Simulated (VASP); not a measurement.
Consider the following.

```xyz
6
Lattice="3.5504 0.0000 0.0000 -1.7752 3.0748 0.0000 0.0000 0.0000 15.2654" Properties=species:S:1:pos:R:3 pbc="T T T"
Te     0.0000     2.0498     9.5839
Te     1.7752     1.0249     5.6815
Te     1.7752     1.0249     1.9512
Te     0.0000     2.0498    13.3142
Mo     0.0000     2.0498     3.8164
Mo     1.7752     1.0249    11.4491
```

These are PBE GGA, VASP's PBE PAW potentials (set 64) (plane waves; VASP 6.6.1) values and carry that method's errors. Settings: PREC = Normal, EDIFF = 1E-5, 400 eV cut-off, 9×9×2 Γ-centred mesh, Gaussian smearing of 0.050 eV, potentials Te Mo.

Without a dispersion term in the relaxation, distances and binding between the weakly bound layers, chains or molecules are unreliable, and so is what depends on them.

Question: The ions are relaxed. What does this cell relax into?

Answer: 
```xyz
6
Lattice="3.5504 0.0000 0.0000 -1.7752 3.0748 0.0000 0.0000 0.0000 15.2654" Properties=species:S:1:pos:R:3 pbc="T T T"
Te     0.0000     2.0498     9.6423
Te     1.7752     1.0249     5.6231
Te     1.7752     1.0249     2.0096
Te     0.0000     2.0498    13.2558
Mo     0.0000     2.0498     3.8164
Mo     1.7752     1.0249    11.4491
```
Space group P6_3/mmc (194), at a tolerance of 0.03 Å.

Question: How much energy does the relaxation gain?

Answer: The energy (σ→0) changes by -15.0 meV/atom, in 3 ionic steps.

```
step  E(σ→0) (eV)  max force (eV/Å)  pressure (GPa)  volume (Å³)
----  -----------  ----------------  --------------  -----------
1        -36.0032             0.737           -2.96       166.65
2        -36.0784             0.309           -1.23       166.65
3        -36.0934             0.013           -0.04       166.65
```

The starting structure takes its fractional coordinates from a computed database's Te2Mo entry (P6_3/mmc), but in a changed cell (c is 15.27 Å instead of 14.65 Å). This stretches the layers at the start, so the energy gained isn't that of the entry's own structure. How it stands against other phases isn't given here. This run relaxes the ions in a fixed cell. Symmetry was kept, so distortions that lower it aren't found.
